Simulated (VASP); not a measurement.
Computed with PBEsol GGA, VASP's PBE PAW potentials (set 64) (plane waves; VASP). For the first row: Settings: 400 eV cut-off, 11×11×7 Γ-centred mesh, tetrahedra with Blöchl corrections, potentials Mg Sn_d.

```json
[
 {"system": "MgSn (space group C2/m)", "energy (eV/atom)": "-3.1302"},
 {"system": "Mg (hcp)", "energy (eV/atom)": "-1.7234"},
 {"system": "Sn (beta)", "energy (eV/atom)": "-4.2599"}
]
```

The references are the elements' solids at the same level; no temperature or zero-point terms are added.

What is the formation energy per atom of MgSn?

The references average (2×(-1.7234) + 2×(-4.2599))/4 = -2.9916 eV, so the formation energy is -3.1302 − (-2.9916) = -0.139 eV/atom.
